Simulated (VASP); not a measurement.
Computed with AM05 GGA, VASP's PBE PAW potentials (set 64) (plane waves; VASP).

A VASP calculation is set up with these files.

### POSCAR
```
Ag
1
    0.0000000000     2.0256061990     2.0256061990
    2.0256061990     0.0000000000     2.0256061990
    2.0256061990     2.0256061990     0.0000000000
Ag
1
Direct
  0.0000000000   0.0000000000   0.0000000000
```

### INCAR
```
SYSTEM = Ag
PREC = Accurate
ENCUT = 520
EDIFF = 1E-7
NELM = 100
ALGO = Normal
LREAL = .FALSE.
LASPH = .TRUE.
ISMEAR = 0
SIGMA = 0.05
GGA = AM
LMAXMIX = 4
LWAVE = .FALSE.
LCHARG = .FALSE.
LORBIT = 11
ICHARG = 11
```

### KPOINTS
```
k-points along high-symmetry lines
15
Line-mode
Reciprocal
  0.000000   0.000000   0.000000 ! GAMMA
  0.500000   0.000000   0.500000 ! X

  0.500000   0.000000   0.500000 ! X
  0.625000   0.250000   0.625000 ! U

  0.375000   0.375000   0.750000 ! K
  0.000000   0.000000   0.000000 ! GAMMA

  0.000000   0.000000   0.000000 ! GAMMA
  0.500000   0.500000   0.500000 ! L

  0.500000   0.500000   0.500000 ! L
  0.500000   0.250000   0.750000 ! W

  0.500000   0.250000   0.750000 ! W
  0.500000   0.000000   0.500000 ! X
```

POTCAR, in this order: Ag (PBE.64 set). Program: vasp_std. Read from the step before: CHGCAR.

Output of the run:

**OSZICAR**
```
       N       E                     dE             d eps       ncg     rms          rms(c)
DAV:   1     0.443159996640E+02    0.44316E+02   -0.58393E+03  1684   0.111E+03
DAV:   2    -0.317068606595E+01   -0.47487E+02   -0.45717E+02  1649   0.210E+02
DAV:   3    -0.351616451132E+01   -0.34548E+00   -0.34540E+00  1889   0.214E+01
DAV:   4    -0.351692603316E+01   -0.76152E-03   -0.76151E-03  1856   0.910E-01
DAV:   5    -0.351693243988E+01   -0.64067E-05   -0.64071E-05  1879   0.726E-02
DAV:   6    -0.351693250131E+01   -0.61430E-07   -0.61309E-07  1836   0.602E-03
   1 F= -.35169325E+01 E0= -.35166213E+01  d E =-.622380E-03
```

File OUTCAR:
```
 val. band max:        9.7835885106   @ k =   0.5000   0.4107   0.5893

 cond. band min:       9.7920763205   @ k =   0.4643   0.0000   0.4643



 k-point     1 :       0.0000    0.0000    0.0000
  band No.  band energies     occupation
      1       0.6068      2.00000
      2       3.7493      2.00000
      3       3.7493      2.00000
      4       3.7493      2.00000
      5       4.8412      2.00000
      6       4.8412      2.00000
      7      24.6226      0.00000
      8      28.3918      0.00000
      9      28.3918      0.00000

 k-point     2 :       0.0357    0.0000    0.0357
  band No.  band energies     occupation
      1       0.6615      2.00000
      2       3.7267      2.00000
      3       3.7696      2.00000
      4       3.7696      2.00000
      5       4.8186      2.00000
      6       4.8507      2.00000
      7      24.6472      0.00000
      8      28.1441      0.00000
      9      28.2723      0.00000

 k-point     3 :       0.0714    0.0000    0.0714
  band No.  band energies     occupation
      1       0.8236      2.00000
      2       3.6607      2.00000
      3       3.8302      2.00000
      4       3.8302      2.00000
      5       4.7537      2.00000
      6       4.8788      2.00000
      7      24.7187      0.00000
      8      27.5706      0.00000
      9      27.9032      0.00000

 k-point     4 :       0.1071    0.0000    0.1071
  band No.  band energies     occupation
      1       1.0860      2.00000
      2       3.5560      2.00000
      3       3.9299      2.00000
      4       3.9299      2.00000
      5       4.6567      2.00000
      6       4.9242      2.00000
      7      24.8295      0.00000
      8      26.9179      0.00000
      9      27.2818      0.00000

 k-point     5 :       0.1429    0.0000    0.1429
  band No.  band energies     occupation
      1       1.4331      2.00000
      2       3.4196      2.00000
      3       4.0667      2.00000
      4       4.0667      2.00000
...
```

The density is held fixed in this step, so its total energy and stress have no physical meaning.

The crystal is Ag in the fcc structure. It was relaxed first. It is a metal: the "val. band max" and "cond. band min" in OUTCAR are only the sampled levels just below and above the Fermi level that this run finds by filling the k-points on the path, and the small distance between them is no band gap. Such a path doesn't sample the zone evenly, so the crystal's Fermi level has to be taken from the self-consistent run on a regular mesh.
